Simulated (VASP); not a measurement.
Given:

```
CELL_PARAMETERS angstrom
      0.00000     3.35064     3.28363
      3.28363     0.00000     3.28363
      3.28363     3.35064     0.00000
ATOMIC_POSITIONS crystal
  K  0.00000 0.00000 0.00000
  Br 0.50000 0.50000 0.50000
```

Calculation: PBE GGA, VASP's PBE PAW potentials (set 64) (plane waves; VASP). Settings: 480 eV cut-off, 6×6×6 Γ-centred mesh, Gaussian smearing of 0.050 eV, potentials K_sv Br.

Question: Predict the energy per atom (σ→0), band gap (on the k-mesh) with the smallest direct gap where there is one.

Answer: 
| Property | Value |
|---|---|
| band gap (on the k-mesh) | 4.42 eV |
| smallest direct gap (on the k-mesh) | 4.42 eV |
| energy per atom (σ→0) | -3.107 eV/atom |

The compound is KBr in the rock salt structure. This cell was strained or had an atom moved on purpose.
